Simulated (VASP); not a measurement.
Level of theory: r2SCAN+rVV10, VASP's PBE PAW potentials (set 64) (plane waves; VASP).

Input for VASP

**KPOINTS**
```
Automatic mesh
0
Gamma
8 8 8
0 0 0
```

### INCAR
```
SYSTEM  =  MgSe
PREC  =  Accurate; ENCUT  =  520; LREAL  =  F
LASPH  =  T
EDIFF  =  1E-7; NELM  =  100; ALGO  =  Normal
LMAXMIX  =  4; LMIXTAU  =  T
ISMEAR  =  0; SIGMA  =  0.05
METAGGA  =  R2SCAN; LUSE_VDW  =  T; BPARAM  =  11.95
CPARAM  =  0.0093
ISIF  =  2
LWAVE  =  F; LCHARG  =  F
```

POSCAR:
```
MgSe
5.503460
  0.0000000000   0.5000000030   0.5000000030
  0.5000000030   0.0000000000   0.5000000030
  0.5000000030   0.5000000030   0.0000000000
Mg Se
1 1
Direct
  0.0000000000   0.0000000000   0.0000000000
  0.5000000000   0.5000000000   0.5000000000
```

POTCAR, in this order: Mg Se (PBE.64 set). Program: vasp_std.

The resulting files:

**OUTCAR**
```
 ion  position               nearest neighbor table
   1  0.000  0.000  0.000-   2 2.75   2 2.75   2 2.75   2 2.75   2 2.75   2 2.75
   2  0.500  0.500  0.500-   1 2.75   1 2.75   1 2.75   1 2.75   1 2.75   1 2.75
  LATTYP: Found a face centered cubic cell.
 ALAT       =     5.5034600334
 Subroutine PRICEL returns:
 Original cell was already a primitive cell.
 Subroutine GETGRP returns: Found 48 space group operations
The static configuration has the point symmetry O_h .
The dynamic configuration has the point symmetry O_h .
 Subroutine INISYM returns: Found 48 space group operations
 Subroutine IBZKPT returns following result:
 Found     29 irreducible k-points:

 Following reciprocal coordinates:
            Coordinates               Weight
  0.000000  0.000000  0.000000      1.000000
  0.125000  0.000000  0.000000      8.000000
  0.250000  0.000000  0.000000      8.000000
  0.375000  0.000000  0.000000      8.000000
  0.500000  0.000000  0.000000      4.000000
  0.125000  0.125000  0.000000      6.000000
  0.250000  0.125000  0.000000     24.000000
  0.375000  0.125000  0.000000     24.000000
  0.500000  0.125000  0.000000     24.000000
...
```

OSZICAR:
```
       N       E                     dE             d eps       ncg     rms          rms(c)
DAV:   1     0.121023912184E+02    0.12102E+02   -0.36820E+03   464   0.825E+02
DAV:   2    -0.214547958938E+02   -0.33557E+02   -0.32966E+02   632   0.109E+02
DAV:   3    -0.224831444042E+02   -0.10283E+01   -0.10283E+01   504   0.260E+01
DAV:   4    -0.224877424324E+02   -0.45980E-02   -0.45980E-02   792   0.205E+00
DAV:   5    -0.224877439569E+02   -0.15245E-05   -0.15245E-05   528   0.296E-02    0.334E+00
DAV:   6    -0.211008118313E+02    0.13869E+01   -0.10075E+00   544   0.687E+00    0.248E+00
DAV:   7    -0.209114736998E+02    0.18934E+00   -0.43791E-01   472   0.367E+00    0.764E-01
DAV:   8    -0.210783359936E+02   -0.16686E+00   -0.23994E-01   512   0.416E+00    0.623E-01
DAV:   9    -0.210559133007E+02    0.22423E-01   -0.61076E-02   472   0.243E+00    0.159E-01
DAV:  10    -0.210474039136E+02    0.85094E-02   -0.83669E-04   664   0.389E-01    0.171E-01
DAV:  11    -0.211244687111E+02   -0.77065E-01   -0.51853E-02   480   0.220E+00    0.853E-02
DAV:  12    -0.211245166620E+02   -0.47951E-04   -0.53512E-04   688   0.262E-01    0.689E-02
DAV:  13    -0.211255144495E+02   -0.99779E-03   -0.51474E-04   464   0.265E-01    0.560E-02
DAV:  14    -0.211257797378E+02   -0.26529E-03   -0.10412E-04   520   0.120E-01    0.415E-02
DAV:  15    -0.211257601453E+02    0.19593E-04   -0.54833E-06   504   0.335E-02    0.328E-02
DAV:  16    -0.211257848935E+02   -0.24748E-04   -0.15379E-05   464   0.678E-02    0.839E-03
DAV:  17    -0.211257821750E+02    0.27185E-05   -0.49354E-06   464   0.371E-02    0.523E-03
DAV:  18    -0.211257868628E+02   -0.46878E-05   -0.18229E-06   464   0.229E-02    0.185E-03
DAV:  19    -0.211257862165E+02    0.64627E-06   -0.81279E-07   488   0.111E-02    0.116E-03
DAV:  20    -0.211257866212E+02   -0.40465E-06   -0.55071E-08   456   0.360E-03    0.739E-04
DAV:  21    -0.211257864792E+02    0.14199E-06   -0.20381E-08   264   0.205E-03    0.337E-04
DAV:  22    -0.211257865506E+02   -0.71369E-07   -0.34729E-09   232   0.728E-04
   1 F= -.21125787E+02 E0= -.21125787E+02  d E =-.519367E-16
```

OUTCAR:
```
------------------------ aborting loop because EDIFF is reached ----------------------------------------
  FORCE on cell =-STRESS in cart. coord.  units (eV):
  Direction    XX          YY          ZZ          XY          YZ          ZX
  --------------------------------------------------------------------------------------
  Total       -0.4964986     -0.4964986     -0.4964986      0.0000000      0.0000000     -0.0000000
  in kB      -19.0889108    -19.0889108    -19.0889108      0.0000000      0.0000000     -0.0000000
  external PRESSURE =     -19.0889108 kB  Pullay stress =       0.0000000 kB
  volume of cell :       41.67
      direct lattice vectors                 reciprocal lattice vectors
     0.000000000  2.751730017  2.751730017    -0.181703872  0.181703872  0.181703872
     2.751730017  0.000000000  2.751730017     0.181703872 -0.181703872  0.181703872
     2.751730017  2.751730017  0.000000000     0.181703872  0.181703872 -0.181703872
 POSITION                                       TOTAL-FORCE (eV/Angst)
 -----------------------------------------------------------------------------------
      0.00000      0.00000      0.00000         0.000000     -0.000000     -0.000000
      2.75173      2.75173      2.75173        -0.000000      0.000000      0.000000
 -----------------------------------------------------------------------------------
    total drift:                               -0.000000     -0.000000      0.000000
  FREE ENERGIE OF THE ION-ELECTRON SYSTEM (eV)
  ---------------------------------------------------
  free  energy   TOTEN  =       -21.1257865506 eV

  energy  without entropy=      -21.1257865506  energy(sigma->0) =      -21.12578655
```
(Selected blocks of OUTCAR.)

The compound is MgSe in the rock salt structure. This cell is one point of a volume scan, at 1.03 of the reference volume.
